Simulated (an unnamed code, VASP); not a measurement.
# GeS (puckered GeS 3 layers, AA) in two plane-wave programs, part 2 of 2

Aim: how closely do two programs agree when they are given the same cell, functional and k mesh? The structure shown is the start of the unnamed-code relaxation below; VASP solves that cell, so the two are compared at the walk's first step.

VASP 6.6.1 and the unnamed code.

So far: The starting structure; the unnamed code: relaxation, PBE with D3(BJ).

**3. VASP: single point, PBE with D3(BJ), start cell**

Level of this step: PBE with D3(BJ); plane waves and PAW (Ge_d, S) (VASP).

The same cell, functional, mesh and smearing now go to VASP, with its own data sets.

Lines of VASP's logs that name or quote its potential files are left out.

INCAR

```
SYSTEM = GeS
PREC = Accurate
ENCUT = 410
EDIFF = 1E-06
NELM = 120
ISMEAR = -1
SIGMA = 0.05
LREAL = .FALSE.
ALGO = Normal
GGA = PE
IVDW = 12
NBANDS = 74
LORBIT = 11
LWAVE = .FALSE.
LCHARG = .FALSE.
ISIF = 2
LDIPOL = .TRUE.
IDIPOL = 3
DIPOL = 0.5 0.5 0.5
LVHAR = .TRUE.
LASPH = .TRUE.
GGA_COMPAT = .FALSE.
EFERMI = MIDGAP
NELMDL = -8
KPAR = 2
```

POSCAR

```
GeS
1.0
    4.4700000000      0.0000000000      0.0000000000
    0.0000000000      3.6700000000      0.0000000000
    0.0000000000      0.0000000000     57.6200000000
Ge S
6 6
Direct
    0.0600000000      0.0000000000      0.3844151336
    0.5600000000      0.5000000000      0.4267615411
    0.0600000000      0.0000000000      0.4788267963
    0.5600000000      0.5000000000      0.5211732037
    0.0600000000      0.0000000000      0.5732384589
    0.5600000000      0.5000000000      0.6155848664
    0.4400000000      0.5000000000      0.3861506421
    0.9400000000      0.0000000000      0.4250260326
    0.4400000000      0.5000000000      0.4805623048
    0.9400000000      0.0000000000      0.5194376952
    0.4400000000      0.5000000000      0.5749739674
    0.9400000000      0.0000000000      0.6138493579
```

KPOINTS

```
Automatic mesh
0
Gamma
8 8 1
0 0 0
```

Potentials, in the order of the species: Ge_d and S (PBE family, release 64).

Started as:

```console
$ mpirun -np 2 vasp_std
```

Numbers of over 12 decimals in the logs are rounded to 6 here.

The log of the run:

```text
[banner, memory and clock lines left out]
running    2 mpi-ranks, on    1 nodes
 distrk:  each k-point on    1 cores,    2 groups
 distr:  one band on    1 cores,    1 groups

 POSCAR found type information on POSCAR GeS
 POSCAR found :  2 types and      12 ions
 LDA part: xc-table for (Slater+PW92), standard interpolation
|                                                                             |
|           W    W    AA    RRRRR   N    N  II  N    N   GGGG   !!!           |
|           W    W   A  A   R    R  NN   N  II  NN   N  G    G  !!!           |
|           W    W  A    A  R    R  N N  N  II  N N  N  G       !!!           |
|           W WW W  AAAAAA  RRRRR   N  N N  II  N  N N  G  GGG   !            |
|           WW  WW  A    A  R   R   N   NN  II  N   NN  G    G                |
|           W    W  A    A  R    R  N    N  II  N    N   GGGG   !!!           |
|                                                                             |
|     One of the lattice vectors is very long (>50 A), but AMIN is rather     |
|     large. This can spoil convergence since charge sloshing might occur     |
|     along the long lattice vector. If problems with convergence are         |
|     observed, try to decrease AMIN to a smaller value (e.g. 0.01).          |
|     Note: This warning only applies if the self-consistency cycle is        |
|     used.                                                                   |
|                                                                             |

 POSCAR, INCAR and KPOINTS ok, starting setup
 FFT: planning ... GRIDC
 FFT: planning ... GRID_SOFT
 FFT: planning ... GRID
 WAVECAR not read
 entering main loop
       N       E                     dE             d eps       ncg     rms          rms(c)
DAV:   1     0.114905656861E+04    0.11491E+04   -0.48506E+04  4308   0.169E+03
DAV:   2     0.155797434101E+03   -0.99326E+03   -0.96402E+03  4900   0.405E+02
DAV:   3    -0.383659201759E+02   -0.19416E+03   -0.19052E+03  5100   0.179E+02
DAV:   4    -0.548443943314E+02   -0.16478E+02   -0.16102E+02  4182   0.552E+01
DAV:   5    -0.557341214679E+02   -0.88973E+00   -0.88522E+00  5462   0.122E+01
DAV:   6    -0.557558072824E+02   -0.21686E-01   -0.21675E-01  5312   0.176E+00
DAV:   7    -0.557565453336E+02   -0.73805E-03   -0.73796E-03  5680   0.318E-01
DAV:   8    -0.557565735754E+02   -0.28242E-04   -0.28241E-04  5416   0.597E-02    0.156E+01
DAV:   9    -0.544044375205E+02    0.13521E+01   -0.31778E+00  4866   0.662E+00    0.106E+01
DAV:  10    -0.544236294362E+02   -0.19192E-01   -0.11075E+00  5000   0.354E+00    0.148E+00
DAV:  11    -0.543912747302E+02    0.32355E-01   -0.17055E-01  4672   0.205E+00    0.632E-01
DAV:  12    -0.543917434439E+02   -0.46871E-03   -0.21452E-02  4312   0.621E-01    0.221E-01
DAV:  13    -0.543914287582E+02    0.31469E-03   -0.17372E-03  5000   0.262E-01    0.109E-01
DAV:  14    -0.543911641823E+02    0.26458E-03   -0.63155E-04  4766   0.113E-01    0.399E-02
[...]
DAV:  22    -0.543918320113E+02   -0.38389E-04   -0.75342E-07  2908   0.422E-03    0.163E-03
DAV:  23    -0.543918678111E+02   -0.35800E-04   -0.40981E-07  2800   0.182E-03    0.882E-04
DAV:  24    -0.543918931058E+02   -0.25295E-04   -0.38136E-07  2826   0.155E-03    0.963E-04
DAV:  25    -0.543919069466E+02   -0.13841E-04   -0.21675E-07  2682   0.114E-03    0.345E-04
DAV:  26    -0.543919131616E+02   -0.62150E-05   -0.97203E-08  2668   0.818E-04    0.220E-04
DAV:  27    -0.543919167783E+02   -0.36167E-05   -0.71424E-08  2608   0.678E-04    0.108E-04
DAV:  28    -0.543919184460E+02   -0.16677E-05   -0.26435E-08  2558   0.529E-04    0.874E-05
DAV:  29    -0.543919190659E+02   -0.61986E-06   -0.93783E-09  2476   0.378E-04
   1 F= -.57745134E+02 E0= -.57745130E+02  d E =-.869849E-05
```

Parts of OUTCAR (step 3):

```text
ion  position               nearest neighbor table
   1  0.060  0.000  0.384-   8 2.40   7 2.50   7 2.50
   2  0.560  0.500  0.427-   7 2.40   8 2.50   8 2.50
   3  0.060  0.000  0.479-  10 2.40   9 2.50   9 2.50
   4  0.560  0.500  0.521-   9 2.40  10 2.50  10 2.50
   5  0.060  0.000  0.573-  12 2.40  11 2.50  11 2.50
   6  0.560  0.500  0.616-  11 2.40  12 2.50  12 2.50
   7  0.440  0.500  0.386-   2 2.40   1 2.50   1 2.50
   8  0.940  0.000  0.425-   1 2.40   2 2.50   2 2.50
   9  0.440  0.500  0.481-   4 2.40   3 2.50   3 2.50
  10  0.940  0.000  0.519-   3 2.40   4 2.50   4 2.50
  11  0.440  0.500  0.575-   6 2.40   5 2.50   5 2.50
  12  0.940  0.000  0.614-   5 2.40   6 2.50   6 2.50

  LATTYP: Found a simple orthorhombic cell.
 ALAT       =     3.6700000000
 B/A-ratio  =     1.2179836512
 C/A-ratio  =    15.7002724796

 Subroutine GETGRP returns: Found  4 space group operations
 (whereof  2 operations were pure point group operations)

The static configuration has the point symmetry C_1h.
 The point group associated with its full space group is C_2v.

 Found     25 irreducible k-points:

   k-points           NKPTS =     25   k-points in BZ     NKDIM =     25   number of bands    NBANDS=     74

   dimension x,y,z NGX =    30 NGY =   24 NGZ =  384
   dimension x,y,z NGXF=    60 NGYF=   48 NGZF=  768

   ENCUT  =  410.0 eV  30.13 Ry    5.49 a.u.   7.38  6.06 95.13*2*pi/ulx,y,z

   NELECT =     120.0000    total number of electrons

 k-points in reciprocal lattice and weights: Automatic mesh
   0.00000000  0.00000000  0.00000000       0.016
   0.12500000  0.00000000  0.00000000       0.031
   0.25000000  0.00000000  0.00000000       0.031
   0.37500000  0.00000000  0.00000000       0.031
   0.50000000  0.00000000  0.00000000       0.016
   0.00000000  0.12500000  0.00000000       0.031
   0.12500000  0.12500000  0.00000000       0.062
   0.25000000  0.12500000  0.00000000       0.062
   0.37500000  0.12500000  0.00000000       0.062
[...]
0.37500000  0.50000000  0.00000000       0.031
   0.50000000  0.50000000  0.00000000       0.016

 dipolmoment           0.000000      0.000000     -0.000000 electrons x Angstroem

 average (electrostatic) potential at core
       1 -81.3620       2 -81.3874       3 -81.4566       4 -81.4566       5 -81.3874
       6 -81.3620       7 -93.7033       8 -93.8897       9 -93.9168      10 -93.9168
      11 -93.8897      12 -93.7033

 E-fermi :  -1.7912

 k-point     1 :       0.0000    0.0000    0.0000
  band No.  band energies     occupation
    ...
     56      -3.9438      2.00000
     57      -3.8194      2.00000
     58      -3.6485      2.00000
     59      -2.8692      2.00000
     60      -2.2667      1.99985
     61      -0.7017      0.00000
     62      -0.0667      0.00000
     63       0.2252      0.00000
     64       0.4235      0.00000
     65       0.5355      0.00000
    ...

 k-point     2 :       0.1250    0.0000    0.0000
  band No.  band energies     occupation
    ...
     56      -3.9599      2.00000
     57      -3.7654      2.00000
     58      -3.5807      2.00000
     59      -3.0336      2.00000
     60      -2.3919      1.99999
     61      -0.6178      0.00000
     62       0.0109      0.00000
     63       0.2901      0.00000
     64       0.4664      0.00000
     65       0.5870      0.00000
    ...

 k-point     3 :       0.2500    0.0000    0.0000
  band No.  band energies     occupation
    ...
     56      -3.4445      2.00000
     57      -3.1395      2.00000
     58      -3.1376      2.00000
     59      -2.9696      2.00000
     60      -2.6984      2.00000
     61      -0.3645      0.00000
     62      -0.2829      0.00000
     63      -0.0276      0.00000
     64       0.0479      0.00000
     65       0.4562      0.00000
    ...

 Edisp (eV)   -3.35321

  Total      -4.03533    -2.40660     5.85352     0.00000     0.00000     0.00000
  in kB      -6.83980    -4.07913     9.92158     0.00000     0.00000     0.00000
  external pressure =       -0.33 kB  Pullay stress =        0.00 kB

  energy-cutoff  :      410.00
  volume of cell :      945.25
      direct lattice vectors                 reciprocal lattice vectors
     4.470000000  0.000000000  0.000000000     0.223713647  0.000000000  0.000000000
     0.000000000  3.670000000  0.000000000     0.000000000  0.272479564  0.000000000
     0.000000000  0.000000000 57.620000000     0.000000000  0.000000000  0.017355085

 POSITION                                       TOTAL-FORCE (eV/Angst)
 -----------------------------------------------------------------------------------
      0.26820      0.00000     22.15000         0.227251      0.000000     -0.218445
      2.50320      1.83500     24.59000        -0.024330      0.000000      0.087787
      0.26820      0.00000     27.59000         0.070445      0.000000     -0.229093
      2.50320      1.83500     30.03000         0.070445      0.000000      0.229093
      0.26820      0.00000     33.03000        -0.024330      0.000000     -0.087787
      2.50320      1.83500     35.47000         0.227251      0.000000      0.218445
      1.96680      1.83500     22.25000        -0.230944      0.000000     -0.196964
      4.20180      0.00000     24.49000         0.028048      0.000000     -0.065470
      1.96680      1.83500     27.69000        -0.070470      0.000000     -0.164497
      4.20180      0.00000     29.93000        -0.070470      0.000000      0.164497
      1.96680      1.83500     33.13000         0.028048      0.000000      0.065470
      4.20180      0.00000     35.37000        -0.230944      0.000000      0.196964
 -----------------------------------------------------------------------------------
    total drift:                                0.009247      0.000000     -0.000089

  FREE ENERGIE OF THE ION-ELECTRON SYSTEM (eV)
  ---------------------------------------------------
  free  energy   TOTEN  =       -57.7451339904 eV

  energy  without entropy=      -57.7451252920  energy(sigma->0) =      -57.74512964

 vacuum level on the upper side and lower side of the slab         2.604         2.604

 total charge
# of ion       s       p       d       tot
------------------------------------------
    1        1.319   0.790  10.028  12.137
    2        1.332   0.781  10.032  12.145
    3        1.331   0.783  10.032  12.145
    4        1.331   0.783  10.032  12.145
    5        1.332   0.781  10.032  12.145
    6        1.319   0.790  10.028  12.137
    7        1.355   2.331   0.000   3.686
    8        1.358   2.327   0.000   3.685
    9        1.359   2.327   0.000   3.686
   10        1.359   2.327   0.000   3.686
   11        1.358   2.327   0.000   3.685
   12        1.355   2.331   0.000   3.686
--------------------------------------------------
tot         16.107  18.677  60.185  94.969

[... 3 further parts left out ...]
```

**4. Side by side**

Known differences besides the potentials themselves: the unnamed code cuts the interaction across the vacuum, VASP repeats the sheet with a dipole correction (LDIPOL); the cutoff is 420 eV in the unnamed code and 410 eV in VASP. Total energies have different zeros and are not compared.

Forces on 8 of the 12 atoms, those with the largest forces and the largest differences (eV/Å; atoms numbered as in POSCAR):

```csv
atom,"unnamed code x, y, z","VASP x, y, z"
Ge1,"0.234, 0.000, -0.218","0.227, 0.000, -0.218"
Ge3,"0.076, 0.000, -0.239","0.070, 0.000, -0.229"
Ge4,"0.076, 0.000, 0.239","0.070, 0.000, 0.229"
Ge6,"0.234, 0.000, 0.218","0.227, 0.000, 0.218"
S7,"-0.237, 0.000, -0.199","-0.231, 0.000, -0.197"
S9,"-0.076, 0.000, -0.168","-0.070, 0.000, -0.164"
S10,"-0.076, 0.000, 0.168","-0.070, 0.000, 0.164"
S12,"-0.237, 0.000, 0.199","-0.231, 0.000, 0.197"
```

The forces differ by 4.2 meV/Å r.m.s., which is 3.3 % of the r.m.s. force of 0.128 eV/Å (both taken over all components). Where the cell holds vacuum, a pressure given here is an average over it and none of the material.

**5. Summary of results**

```
r.m.s. force difference (single point, PBE with D3(BJ), start cell) : 4.2 meV/Å
```

The r.m.s. force difference is 4.2 meV/Å (single point, PBE with D3(BJ), start cell), within the 12 meV/Å picked in this series as the mark of a large difference. Such differences can come from data sets, numerical settings and the points named under the comparisons, not from the functional's error against experiment.

[Lines on the potential files, build, host, timing and source positions are cut from VASP's logs without a mark.]

[Logs are printed without paths, hosts, clocks, repeated set-up lines and the standing remarks that a program may print on its own settings, such as how far it seeks lower states.]

[Hosts, paths, dates, database ids (printed as entryN), source tags and the programs' standing remarks are cut or masked in the printed files.]

[VASP runs that did not converge can be left out without a line of their own.]
